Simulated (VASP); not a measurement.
Calculation: LDA (Ceperley-Alder, Perdew-Zunger), VASP's LDA PAW potentials (set 64) (plane waves; VASP 6.6.1).

VASP input:

### POSCAR
```
Mg2Ge
1.0
  0.0000000000   2.8477766530   2.8477766530
  2.8477766530   0.0000000000   2.8477766530
  2.8477766530   2.8477766530   0.0000000000
Mg Ge
2 1
Cart
  1.4238883265   1.4238883265   1.4238883265
  4.2716649795   4.2716649795   4.2716649795
  0.0000000000   0.0000000000   0.0000000000
```

### INCAR
```
SYSTEM = Mg2Ge
PREC = Accurate; ENCUT = 500; LREAL = .False.
LASPH = .True.
EDIFF = 1E-6; NELM = 100; ALGO = Normal
LMAXMIX = 4
ISMEAR = 1; SIGMA = 0.1
IBRION = 2; NSW = 40; ISIF = 3
EDIFFG = -0.02; PSTRESS = 450
LWAVE = .False.; LCHARG = .False.
```

File KPOINTS:
```
kpoints
0
G
 9 9 9
```

POTCAR, in this order: Mg Ge_d (LDA.64 set). Program: vasp_std.

Energy and stress use the plane-wave basis of the starting cell.

Predict the energy per atom (σ→0), volume per atom, band gap (on the k-mesh).

```yaml
energy per atom (σ→0): -2.644 eV/atom
band gap (on the k-mesh): none (metal, semimetal or under 0.01 eV)
volume_per_atom: 14.22 Å^3/atom
```

### OSZICAR
```
...
   3 F= 0.40461752E+01 E0= 0.40461994E+01  d E =-.174883E+00
       N       E                     dE             d eps       ncg     rms          rms(c)
DAV:   1    -0.793439498093E+01    0.33588E-01   -0.18951E-02  1110   0.285E+00    0.223E-01
DAV:   2    -0.793323926483E+01    0.11557E-02   -0.18623E-03  1080   0.892E-01    0.107E-01
DAV:   3    -0.793293489801E+01    0.30437E-03   -0.32987E-04  1100   0.327E-01    0.342E-02
DAV:   4    -0.793290035049E+01    0.34548E-04   -0.32050E-05  1090   0.956E-02    0.124E-02
DAV:   5    -0.793289993752E+01    0.41297E-06   -0.57702E-07   520   0.833E-03
   4 F= 0.40459009E+01 E0= 0.40459231E+01  d E =-.175157E+00
```

The compound is Mg2Ge in the antifluorite structure. This run relaxes it under an external pressure of 45 GPa, where the real compound takes denser structures, so the antifluorite cell is hypothetical here. F and E0 in OSZICAR include the pressure–volume term; the energy per atom doesn't. Symmetry was kept, so distortions that lower it aren't found.
